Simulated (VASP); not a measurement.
These are PBE GGA, VASP's PBE PAW potentials (set 64) (plane waves; VASP) values and carry that method's errors.

Input for VASP

**INCAR**
```
! general
SYSTEM  = TiS2
PREC    = Accurate
ENCUT   = 800
LREAL   = .FALSE.
LASPH   = .TRUE.

! electronic loop
EDIFF   = 1E-6
NELM    = 100
ALGO    = Normal
LMAXMIX = 4

! smearing
ISMEAR  = 1
SIGMA   = 0.1

! functional
GGA     = PE

! ions
ISIF    = 2

! output
LWAVE   = .FALSE.
LCHARG  = .FALSE.
```

File KPOINTS:
```
Automatic mesh
0
Gamma
 9 9 5
0 0 0
```

POSCAR:
```
TiS2
1.0
  1.7391000000  -3.0122100000   0.0000000000
  1.7391000000   3.0122100000   0.0000000000
  0.0000000000   0.0000000000   5.8140000000
Ti S
1 2
Cartesian
  0.0000000000   0.0000000000   0.0000000000
  1.7391000000   1.0040720081   1.4535000000
  1.7391000000  -1.0040720081   4.3605000000
```

POTCAR, in this order: Ti_sv S (PBE.64 set). Program: vasp_std.

What VASP printed:

File OUTCAR:
```
 ion  position               nearest neighbor table
   1  0.000  0.000  0.000-   2 2.48   3 2.48   3 2.48   2 2.48   3 2.48   2 2.48
   2  0.333  0.667  0.250-   1 2.48   1 2.48   1 2.48
   3  0.667  0.333  0.750-   1 2.48   1 2.48   1 2.48
  LATTYP: Found a hexagonal cell.
 ALAT       =     3.4782003815
 C/A-ratio  =     1.6715540688
 Subroutine PRICEL returns:
 Original cell was already a primitive cell.
 Subroutine GETGRP returns: Found 12 space group operations
The static configuration has the point symmetry D_3d.
The dynamic configuration has the point symmetry D_3d.
 Subroutine INISYM returns: Found 12 space group operations
 Subroutine IBZKPT returns following result:
 Found     50 irreducible k-points:

 Following reciprocal coordinates:
            Coordinates               Weight
  0.000000  0.000000  0.000000      1.000000
  0.111111  0.000000  0.000000      6.000000
  0.222222  0.000000  0.000000      6.000000
  0.333333 -0.000000  0.000000      6.000000
  0.444444  0.000000  0.000000      6.000000
  0.111111  0.111111  0.000000      6.000000
  0.222222  0.111111  0.000000     12.000000
...
```

### OSZICAR
```
       N       E                     dE             d eps       ncg     rms          rms(c)
DAV:   1     0.240656908474E+03    0.24066E+03   -0.14911E+04  1600   0.204E+03
DAV:   2     0.436721875648E+01   -0.23629E+03   -0.23414E+03  1664   0.443E+02
DAV:   3    -0.232360902235E+02   -0.27603E+02   -0.26427E+02  2608   0.124E+02
DAV:   4    -0.240190907910E+02   -0.78300E+00   -0.78265E+00  2016   0.223E+01
DAV:   5    -0.240523821170E+02   -0.33291E-01   -0.33290E-01  2648   0.396E+00    0.140E+01
DAV:   6    -0.212963302348E+02    0.27561E+01   -0.49090E+01  2296   0.530E+01    0.127E+01
DAV:   7    -0.202935648536E+02    0.10028E+01   -0.30020E+01  2320   0.371E+01    0.592E+00
DAV:   8    -0.199515095859E+02    0.34206E+00   -0.53328E+00  2104   0.175E+01    0.322E+00
DAV:   9    -0.198791824294E+02    0.72327E-01   -0.46239E-01  2096   0.531E+00    0.825E-01
DAV:  10    -0.198771650138E+02    0.20174E-02   -0.47000E-02  2120   0.174E+00    0.457E-01
DAV:  11    -0.198825538870E+02   -0.53889E-02   -0.51034E-02  2360   0.150E+00    0.548E-01
DAV:  12    -0.198773575100E+02    0.51964E-02   -0.35432E-02  2376   0.125E+00    0.536E-02
DAV:  13    -0.198774414455E+02   -0.83935E-04   -0.54205E-04  1840   0.196E-01    0.461E-02
DAV:  14    -0.198774096315E+02    0.31814E-04   -0.14796E-04  2352   0.907E-02    0.116E-02
DAV:  15    -0.198774085240E+02    0.11075E-05   -0.19844E-05  2184   0.258E-02    0.383E-03
DAV:  16    -0.198774087053E+02   -0.18131E-06   -0.55122E-07  1176   0.618E-03
   1 F= -.19877409E+02 E0= -.19877467E+02  d E =0.174637E-03
```

OUTCAR:
```
------------------------ aborting loop because EDIFF is reached ----------------------------------------
  FORCE on cell =-STRESS in cart. coord.  units (eV):
  Direction    XX          YY          ZZ          XY          YZ          ZX
  --------------------------------------------------------------------------------------
  Total       -1.9067836     -1.9067841     -1.5455951      0.0000000     -0.0000000      0.0000000
  in kB      -50.1530280    -50.1530426    -40.6528952      0.0000000     -0.0000000      0.0000000
  external PRESSURE =     -46.9863219 kB  Pullay stress =       0.0000000 kB
  volume of cell :       60.91
      direct lattice vectors                 reciprocal lattice vectors
     1.739100000 -3.012210000  0.000000000     0.287505031 -0.165991083  0.000000000
     1.739100000  3.012210000  0.000000000     0.287505031  0.165991083  0.000000000
     0.000000000  0.000000000  5.814000000     0.000000000  0.000000000  0.171998624
  FREE ENERGIE OF THE ION-ELECTRON SYSTEM (eV)
  ---------------------------------------------------
  free  energy   TOTEN  =       -19.8774087053 eV

  energy  without entropy=      -19.8775833419  energy(sigma->0) =      -19.87746692
```
(Selected blocks of OUTCAR.)

The compound is TiS2 in the 1T layered structure. The cell was not relaxed at this level. The run is one of a series of settings (ENCUT = 800 against the base run), some of them coarse on purpose.
